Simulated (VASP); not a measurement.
Output of a VASP run:

### OSZICAR
```
...
DAV:   6    -0.306908357221E+02   -0.15169E+02   -0.52010E+01  4232   0.809E+01    0.503E+00
DAV:   7    -0.311511249282E+02   -0.46029E+00   -0.10275E+00  2527   0.131E+01    0.281E+00
DAV:   8    -0.308626330312E+02    0.28849E+00   -0.90381E-01  2609   0.820E+00    0.129E+00
DAV:   9    -0.310663330625E+02   -0.20370E+00   -0.75490E-02  2793   0.343E+00    0.932E-01
DAV:  10    -0.311800278230E+02   -0.11369E+00   -0.25405E-01  2564   0.446E+00    0.496E-01
DAV:  11    -0.312168581277E+02   -0.36830E-01   -0.27970E-02  2540   0.194E+00    0.218E-01
DAV:  12    -0.312169142703E+02   -0.56143E-04   -0.24721E-03  2865   0.572E-01    0.136E-01
DAV:  13    -0.312172269176E+02   -0.31265E-03   -0.19379E-04  3615   0.140E-01    0.947E-02
DAV:  14    -0.312176719339E+02   -0.44502E-03   -0.29335E-04  3016   0.187E-01    0.214E-02
DAV:  15    -0.312177063745E+02   -0.34441E-04   -0.23938E-05  2868   0.566E-02    0.174E-02
DAV:  16    -0.312177046481E+02    0.17264E-05   -0.20748E-06  2257   0.170E-02    0.988E-03
DAV:  17    -0.312177071459E+02   -0.24978E-05   -0.39457E-06  2552   0.195E-02    0.434E-03
DAV:  18    -0.312177071906E+02   -0.44688E-07   -0.28684E-07  1227   0.745E-03
   1 F= -.31217707E+02 E0= -.31217894E+02  d E =-.312177E+02
       N       E                     dE             d eps       ncg     rms          rms(c)
DAV:   1    -0.315496368807E+02   -0.33193E+00   -0.15365E+01  2384   0.575E+01    0.467E+00
DAV:   2    -0.312405399664E+02    0.30910E+00   -0.11894E+00  2845   0.160E+01    0.210E+00
DAV:   3    -0.311679377723E+02    0.72602E-01   -0.48639E-01  3539   0.584E+00    0.476E-01
DAV:   4    -0.311816307986E+02   -0.13693E-01   -0.42687E-02  4100   0.189E+00    0.479E-01
DAV:   5    -0.311847357166E+02   -0.31049E-02   -0.23163E-03  2936   0.436E-01    0.369E-01
DAV:   6    -0.311892870017E+02   -0.45513E-02   -0.83119E-03  3676   0.769E-01    0.779E-02
DAV:   7    -0.311905367456E+02   -0.12497E-02   -0.66451E-04  2557   0.279E-01    0.552E-02
DAV:   8    -0.311906426369E+02   -0.10589E-03   -0.22853E-04  4153   0.121E-01    0.251E-02
DAV:   9    -0.311906328429E+02    0.97939E-05   -0.11906E-05  2646   0.440E-02    0.671E-03
DAV:  10    -0.311906429287E+02   -0.10086E-04   -0.84631E-06  2734   0.296E-02    0.379E-03
DAV:  11    -0.311906435399E+02   -0.61121E-06   -0.78671E-07  1222   0.125E-02
   2 F= -.31190644E+02 E0= -.31190875E+02  d E =0.270637E-01
       N       E                     dE             d eps       ncg     rms          rms(c)
DAV:   1    -0.314050073918E+02   -0.21436E+00   -0.72739E+00  2282   0.393E+01    0.356E+00
DAV:   2    -0.312433068482E+02    0.16170E+00   -0.48372E-01  2784   0.106E+01    0.137E+00
DAV:   3    -0.312145079554E+02    0.28799E-01   -0.27485E-01  3558   0.437E+00    0.537E-01
DAV:   4    -0.312209041494E+02   -0.63962E-02   -0.12943E-02  2647   0.121E+00    0.306E-01
DAV:   5    -0.312239788835E+02   -0.30747E-02   -0.48431E-03  3977   0.476E-01    0.202E-01
DAV:   6    -0.312244551163E+02   -0.47623E-03   -0.29216E-03  4215   0.654E-01    0.554E-02
DAV:   7    -0.312254220260E+02   -0.96691E-03   -0.34835E-04  2670   0.188E-01    0.231E-02
DAV:   8    -0.312255978092E+02   -0.17578E-03   -0.14555E-04  2672   0.136E-01    0.890E-03
DAV:   9    -0.312255821954E+02    0.15614E-04   -0.20465E-05  3724   0.436E-02    0.611E-03
DAV:  10    -0.312255968954E+02   -0.14700E-04   -0.10252E-05  3335   0.292E-02    0.393E-03
DAV:  11    -0.312255976993E+02   -0.80392E-06   -0.19056E-06  1973   0.170E-02
   3 F= -.31225598E+02 E0= -.31225800E+02  d E =-.789051E-02
```

### OUTCAR
```
------------------------ aborting loop because EDIFF is reached ----------------------------------------
  FORCE on cell =-STRESS in cart. coord.  units (eV):
  Direction    XX          YY          ZZ          XY          YZ          ZX
  --------------------------------------------------------------------------------------
  Total       -0.0135443     -0.0135443     -0.0135443      0.0000000      0.0000000      0.0000000
  in kB       -1.0063713     -1.0063713     -1.0063713      0.0000000      0.0000000      0.0000000
  external PRESSURE =      -1.0063713 kB  Pullay stress =       0.0000000 kB
  volume of cell :       21.56
      direct lattice vectors                 reciprocal lattice vectors
     0.000000000  2.209155753  2.209155753    -0.226330805  0.226330805  0.226330805
     2.209155753 -0.000000000  2.209155753     0.226330805 -0.226330805  0.226330805
     2.209155753  2.209155753  0.000000000     0.226330805  0.226330805 -0.226330805
 POSITION                                       TOTAL-FORCE (eV/Angst)
 -----------------------------------------------------------------------------------
      0.00000      0.00000      0.00000        -0.000000      0.000000      0.000000
      2.20916      2.20916      2.20916         0.000000     -0.000000     -0.000000
 -----------------------------------------------------------------------------------
    total drift:                                0.000000     -0.000000     -0.000000
  FREE ENERGIE OF THE ION-ELECTRON SYSTEM (eV)
  ---------------------------------------------------
  free  energy   TOTEN  =       -31.2255976993 eV

  energy  without entropy=      -31.2262051815  energy(sigma->0) =      -31.22580019

 reached required accuracy - stopping structural energy minimisation
```
(Selected blocks of OUTCAR.)

POSCAR:
```
NbN
1
    0.0000000000     2.1950000000     2.1950000000
    2.1950000000     0.0000000000     2.1950000000
    2.1950000000     2.1950000000     0.0000000000
Nb N
1 1
Direct
  0.0000000000   0.0000000000   0.0000000000
  0.5000000000   0.5000000000   0.5000000000
```

**Question.** Reconstruct the remaining input files.

**Answer.** Several could match; the one computed here: the input of the run itself, TPSS meta-GGA, plane waves, VASP's PBE PAW potentials (set 64).

KPOINTS:
```
Automatic mesh
0
Gamma
 13 13 13
0 0 0
```

INCAR:
```
SYSTEM  =  NbN
PREC  =  Accurate; ENCUT  =  520; LREAL  =  .FALSE.
LASPH  =  .TRUE.
EDIFF  =  1E-6; NELM  =  100; ALGO  =  Normal
LMAXMIX  =  4; LMIXTAU  =  .TRUE.
ISMEAR  =  1; SIGMA  =  0.1
METAGGA  =  TPSS
IBRION  =  2; NSW  =  60; ISIF  =  3
EDIFFG  =  -0.01
LWAVE  =  .FALSE.; LCHARG  =  .FALSE.
```

POTCAR, in this order: Nb_sv N (PBE.64 set). Program: vasp_std.

The compound is NbN in the rock salt structure, the cubic δ form, which competes with hexagonal ones. This run relaxes it. Symmetry was kept, so distortions that lower it aren't found. VASP warned that the highest band is occupied, so more bands are needed.
